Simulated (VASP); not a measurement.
Calculation: AM05 GGA, VASP's PBE PAW potentials (set 64) (plane waves; VASP).

The input files of a VASP run:

File POSCAR:
```
SnS2
1
    1.8308073465    -3.1710516209     0.0000000000
    1.8308073465     3.1710516209    -0.0000000000
    0.0000000000    -0.0000000000     6.7180771629
Sn S
1 2
Direct
  1.0000000000   0.0000000000   0.0000000000
  0.3333330000   0.6666670000   0.2185091969
  0.6666670000   0.3333330000   0.7814908031
```

**INCAR**
```
LMAXMIX = 4
SIGMA = 0.05   ! width (eV)
SYSTEM = SnS2
LASPH = .TRUE.
ISMEAR = 0   ! Gaussian
EDIFFG = -0.02   ! ionic stop
LWAVE = .FALSE.
ENCUT = 520
ISIF = 3
EDIFF = 1E-6   ! SCF stop (eV)
NSW = 60
GGA = AM
ALGO = Normal   ! blocked Davidson
PREC = Accurate
LCHARG = .FALSE.
NELM = 100   ! most electronic steps
IBRION = 2
LREAL = .FALSE.   ! projection in real space or not
```

### KPOINTS
```
Automatic mesh
0
Gamma
6 6 3
0 0 0
```

POTCAR, in this order: Sn_d S (PBE.64 set). Program: vasp_std.

The run wrote:

### OSZICAR
```
       N       E                     dE             d eps       ncg     rms          rms(c)
DAV:   1     0.211332338050E+03    0.21133E+03   -0.12638E+04   579   0.175E+03
DAV:   2     0.985826712494E+01   -0.20147E+03   -0.19844E+03   652   0.420E+02
DAV:   3    -0.132829619117E+02   -0.23141E+02   -0.22687E+02   774   0.129E+02
DAV:   4    -0.140180613946E+02   -0.73510E+00   -0.73426E+00   690   0.246E+01
DAV:   5    -0.140409014677E+02   -0.22840E-01   -0.22838E-01   960   0.423E+00    0.840E+00
DAV:   6    -0.136129689970E+02    0.42793E+00   -0.10029E+00   878   0.121E+01    0.587E+00
DAV:   7    -0.135814663384E+02    0.31503E-01   -0.29314E-01   779   0.416E+00    0.145E+00
DAV:   8    -0.135795572171E+02    0.19091E-02   -0.31478E-02   757   0.195E+00    0.594E-01
DAV:   9    -0.135800396695E+02   -0.48245E-03   -0.23531E-03   758   0.407E-01    0.131E-01
DAV:  10    -0.135800891552E+02   -0.49486E-04   -0.28680E-04   864   0.141E-01    0.752E-02
DAV:  11    -0.135801714687E+02   -0.82313E-04   -0.11273E-04   650   0.670E-02    0.174E-02
DAV:  12    -0.135801749310E+02   -0.34623E-05   -0.36743E-06   815   0.143E-02    0.172E-02
DAV:  13    -0.135801793862E+02   -0.44552E-05   -0.86992E-06   640   0.194E-02    0.394E-03
DAV:  14    -0.135801793962E+02   -0.10030E-07   -0.24330E-07   620   0.336E-03
   1 F= -.13580179E+02 E0= -.13580179E+02  d E =-.135802E+02
       N       E                     dE             d eps       ncg     rms          rms(c)
DAV:   1    -0.135852502098E+02   -0.50708E-02   -0.14180E-01   728   0.572E+00    0.478E-01
DAV:   2    -0.135815364136E+02    0.37138E-02   -0.10105E-02   748   0.156E+00    0.199E-01
DAV:   3    -0.135804393713E+02    0.10970E-02   -0.30261E-03   729   0.846E-01    0.622E-02
DAV:   4    -0.135803954269E+02    0.43944E-04   -0.24526E-04   873   0.153E-01    0.251E-02
DAV:   5    -0.135803823384E+02    0.13089E-04   -0.18271E-05   897   0.711E-02    0.132E-02
DAV:   6    -0.135803820417E+02    0.29663E-06   -0.36165E-06   547   0.201E-02
   2 F= -.13580382E+02 E0= -.13580382E+02  d E =-.202646E-03
       N       E                     dE             d eps       ncg     rms          rms(c)
DAV:   1    -0.135811113734E+02   -0.72904E-03   -0.18456E-02   723   0.209E+00    0.172E-01
DAV:   2    -0.135806327263E+02    0.47865E-03   -0.13124E-03   745   0.561E-01    0.720E-02
DAV:   3    -0.135804887662E+02    0.14396E-03   -0.39729E-04   729   0.306E-01    0.220E-02
DAV:   4    -0.135804814521E+02    0.73141E-05   -0.32103E-05   872   0.543E-02    0.904E-03
DAV:   5    -0.135804786146E+02    0.28376E-05   -0.22244E-06   571   0.258E-02    0.447E-03
DAV:   6    -0.135804781306E+02    0.48391E-06   -0.56693E-07   311   0.875E-03
   3 F= -.13580478E+02 E0= -.13580478E+02  d E =-.298734E-03
       N       E                     dE             d eps       ncg     rms          rms(c)
DAV:   1    -0.135809972579E+02   -0.51864E-03   -0.14922E-02   612   0.105E+00    0.109E-01
DAV:   2    -0.135807203464E+02    0.27691E-03   -0.93062E-04   699   0.401E-01    0.610E-02
DAV:   3    -0.135806078104E+02    0.11254E-03   -0.24699E-04   716   0.190E-01    0.294E-02
DAV:   4    -0.135805955305E+02    0.12280E-04   -0.39535E-05   839   0.695E-02    0.105E-02
DAV:   5    -0.135805949813E+02    0.54923E-06   -0.61399E-06   696   0.230E-02
   4 F= -.13580595E+02 E0= -.13580595E+02  d E =-.116851E-03
```

**OUTCAR**
```
------------------------ aborting loop because EDIFF is reached ----------------------------------------
  FORCE on cell =-STRESS in cart. coord.  units (eV):
  Direction    XX          YY          ZZ          XY          YZ          ZX
  --------------------------------------------------------------------------------------
  Total       -0.0036329     -0.0036329      0.0501277      0.0000000      0.0000000      0.0000000
  in kB       -0.0748264     -0.0748264      1.0324757      0.0000000      0.0000000      0.0000000
  external PRESSURE =       0.2942743 kB  Pullay stress =       0.0000000 kB
  volume of cell :       77.79
      direct lattice vectors                 reciprocal lattice vectors
     1.827041737 -3.164529392 -0.000000000     0.273666436 -0.158001377  0.000000000
     1.827041737  3.164529392  0.000000000     0.273666436  0.158001377  0.000000000
     0.000000000  0.000000000  6.726992390     0.000000000 -0.000000000  0.148654843
  FREE ENERGIE OF THE ION-ELECTRON SYSTEM (eV)
  ---------------------------------------------------
  free  energy   TOTEN  =       -13.5805949813 eV

  energy  without entropy=      -13.5805949813  energy(sigma->0) =      -13.58059498

 reached required accuracy - stopping structural energy minimisation
```
(Selected blocks of OUTCAR.)

### CONTCAR
```
SnS2
   1.00000000000000
     1.8270417369189607   -3.1645293920699666   -0.0000000000000000
     1.8270417369189607    3.1645293920699666    0.0000000000000000
     0.0000000000000000    0.0000000000000000    6.7269923900226676
  Sn              S
     1     2
Direct
     1.0000000000000000    0.0000000000000000    1.0000000000000000
     0.3333330000000032    0.6666669999999968    0.2182941330601638
     0.6666669999999968    0.3333330000000032    0.7817058669398362
```

OUTCAR:
```
 val. band max:        3.0837401699   @ k =   0.1667   0.0000   0.0000

 cond. band min:       4.6341607446   @ k =   0.5000   0.0000   0.3333


 Fermi energy:         3.3429686871

 k-point     1 :       0.0000    0.0000    0.0000
  band No.  band energies     occupation
      1     -17.6222      2.00000
      2     -17.6222      2.00000
      3     -17.5846      2.00000
      4     -17.5551      2.00000
      5     -17.5551      2.00000
      6     -10.4421      2.00000
      7      -8.5574      2.00000
      8      -2.0151      2.00000
      9       2.5845      2.00000
     10       2.5845      2.00000
     11       2.6468      2.00000
     12       2.9613      2.00000
     13       2.9613      2.00000
     14       5.3059      0.00000
     15       6.8673      0.00000
     16       8.5281      0.00000
     17       8.5281      0.00000

 k-point     2 :       0.1667    0.0000    0.0000
  band No.  band energies     occupation
      1     -17.6397      2.00000
      2     -17.6072      2.00000
      3     -17.5738      2.00000
      4     -17.5635      2.00000
      5     -17.5531      2.00000
      6     -10.1328      2.00000
      7      -8.3410      2.00000
      8      -2.0779      2.00000
      9       0.8653      2.00000
     10       1.8963      2.00000
     11       1.9329      2.00000
     12       2.7033      2.00000
     13       3.0837      2.00000
     14       6.0434      0.00000
     15       7.6531      0.00000
     16       8.6966      0.00000
     17       9.1077      0.00000

 k-point     3 :       0.3333    0.0000    0.0000
  band No.  band energies     occupation
      1     -17.6806      2.00000
      2     -17.5915      2.00000
      3     -17.5863      2.00000
      4     -17.5400      2.00000
      5     -17.5345      2.00000
      6      -9.2901      2.00000
      7      -7.9323      2.00000
      8      -2.9173      2.00000
      9      -0.6949      2.00000
     10       0.8620      2.00000
     11       1.0844      2.00000
...
```

Without a dispersion term in the relaxation, distances and binding between the weakly bound layers, chains or molecules are unreliable, and so is what depends on them. Unless said otherwise, spin-orbit coupling is left out, though it shifts the bands of the heavy elements here.

The compound is SnS2 in the 1T layered structure. This run relaxes it. Symmetry was kept, so distortions that lower it aren't found. The start is the result of an earlier pass.
